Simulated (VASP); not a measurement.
Given:

```
C
1.0
    1.25747    -2.17800     0.00000
    1.25747     2.17800     0.00000
    0.00000     0.00000     7.08873
C
4
Cartesian
  0.00000   0.00000   1.77218
  0.00000   0.00000   5.31655
  1.25747   0.72600   1.77218
  1.25747  -0.72600   5.31655
```

These are PBE GGA with D3 dispersion (zero damping), VASP's PBE PAW potentials (set 64) (plane waves; VASP) values and carry that method's errors. Numerical set-up: 520 eV cut-off, 10×10×3 Γ-centred mesh, Gaussian smearing of 0.050 eV, potentials C.

**Question.** The ions and cell shape at fixed volume are relaxed. Predict the relaxed structure.

**Answer.** 
```
C
1.0
    1.23449    -2.13819     0.00000
    1.23449     2.13819     0.00000
    0.00000     0.00000     7.35516
C
4
Direct
  0.00000   0.00000   0.25000
  0.00000   0.00000   0.75000
  0.33333   0.66667   0.25000
  0.66667   0.33333   0.75000
```
Space group P6_3/mmc (194), at a tolerance of 0.03 Å.

**Question.** How much energy does the relaxation gain?

**Answer.** The energy (σ→0) changes by -23.9 meV/atom, in 3 ionic steps.

The compound is C in the graphite structure. This cell is one point of a volume scan, at 1.06 of the reference volume. Symmetry was kept, so distortions that lower it aren't found.
